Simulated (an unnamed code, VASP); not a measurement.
SnGeH2 in VASP and in the unnamed code

INCAR

```
  PREC = Accurate
  ENCUT = 520
  EDIFF = 1E-7
  ISMEAR = 0
  SIGMA = 0.02
  LREAL = F
  LASPH = T
  NELM = 100
  ALGO = Fast
  ISIF = 2
  LWAVE = F
  LCHARG = F
  LDIPOL = T
  IDIPOL = 3
  DIPOL = 0.5 0.5 0.499
  GGA = PE
  IVDW = 12
  IBRION = 2
  NSW = 60
  EDIFFG = -0.01
```

Contents of KPOINTS:

```
regular mesh
0
Gamma
  9 9 1
```

The input POSCAR:

```
SnGeH2
1.0
    4.5401365050      0.0000000000      0.0000000000
   -2.2700682525      3.9318735499      0.0000000000
    0.0000000000      0.0000000000     32.0000000000
Ge Sn H
1 1 2
Direct
    0.3333333333      0.6666666667      0.5122234139
    0.6666666667      0.3333333333      0.4876396366
    0.3333333333      0.6666666667      0.5607365158
    0.6666666667      0.3333333333      0.4334629338
```

Input for the unnamed code:

```yaml
crystal:
  lattice:
    - [4.540136505, 0.0, 0.0]
    - [-2.2700682525, 3.9318735499, 0.0]
    - [0.0, 0.0, 32.0]
  atoms:
    - { symbol: Ge, position: [0.3333333333, 0.6666666667, 0.5122234139] }
    - { symbol: Sn, position: [0.6666666667, 0.3333333333, 0.4876396366] }
    - { symbol: H, position: [0.3333333333, 0.6666666667, 0.5607365158] }
    - { symbol: H, position: [0.6666666667, 0.3333333333, 0.4334629338] }
  periodic: [true, true, false]
basis:
  ecutwfc: 420
kpoints:
  mp_grid: { grid: [9, 9, 1] }
  band_path:
    path:
      - [0, 0, 0]
      - [0.5, 0, 0]
      - [0.333333333333, 0.333333333333, 0]
      - [0, 0, 0]
    npoints: 8
hamiltonian:
  xc: pbe
  dispersion: d3bj
scf:
  occupations: { method: gaussian, width: 0.02 }
output:
  forces: true
  stress: true
  eigenvalues: true
relax:
  adjacent_minimum: "off"
  f_tol: 0.01
  max_steps: 40
```

Change from the starting cell: biaxial strain +0.040, atoms relaxed.

Alike in both runs: task relaxation of the atoms; functional PBE; dispersion D3(BJ); k mesh 9 × 9 × 1; occupations gaussian, width 0.02 eV; no spin polarisation.

```csv
,VASP,unnamed code
version,VASP 6.6.1,unnamed code
potentials or method,"VASP PAW PBE potentials, release 64 (Ge_d, Sn_d, H)","scalar-relativistic, plane waves, PAW"
plane-wave cutoff (eV),520,420
valence electrons in the cell,30,30
```

```csv
,VASP,unnamed code,unnamed code less VASP
"gap on the k mesh at the Fermi level, each at its own relaxed structure (eV)",0.22,0.22,0.000
energy change over the relaxation (meV/atom),-3,-3,-0.1
```

The unnamed code warned: «stress_scf_threshold_loose».

Caveats: spin-orbit coupling is left out, which moves the levels of the heavy elements.
